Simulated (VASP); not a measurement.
Data:

```
KNbO3
1.0
    3.99977     0.00000     0.00000
    0.00000     3.99977     0.00000
    0.00000     0.00000    18.04380
K Nb O
2 2 6
Direct
  0.00000   0.00000   0.44417
  0.00000   0.00000   0.66748
  0.50000   0.50000   0.33252
  0.50000   0.50000   0.55582
  0.00000   0.50000   0.33252
  0.50000   0.00000   0.33252
  0.50000   0.50000   0.44417
  0.00000   0.50000   0.55582
  0.50000   0.00000   0.55582
  0.50000   0.50000   0.66748
```

The numbers are results of revPBE GGA, VASP's PBE PAW potentials (set 64) (plane waves; VASP 6.6.1), not measurements. Settings: 400 eV cut-off, 4×4×1 Γ-centred mesh, Gaussian smearing of 0.10 eV, potentials K_sv Nb_sv O.

At this cut-off the stress carries a Pulay error, which pulls relaxed volumes low. The cell holds a wide vacuum, so values per volume refer to the whole cell.

**Question.** Give the force on each atom (eV/Å).

**Answer.** 
```csv
atom,Fx,Fy,Fz
K1,0.000,0.000,0.326
K2,0.000,0.000,0.632
Nb3,0.000,0.000,5.087
Nb4,0.000,0.000,5.661
O5,0.000,0.000,-1.477
O6,0.000,0.000,-1.477
O7,0.000,0.000,-4.578
O8,0.000,0.000,-0.847
O9,0.000,0.000,-0.847
O10,0.000,0.000,-2.481
```

**Question.** Give the stress tensor in GPa (positive for a compressed cell).

**Answer.** 
```
-1.09   0.00   0.00
 0.00  -1.09   0.00
 0.00   0.00  -4.19
```
The pressure is its mean diagonal, -2.13 GPa.

The cell is a sheet with vacuum, built from a database entry that may be metastable or hypothetical.
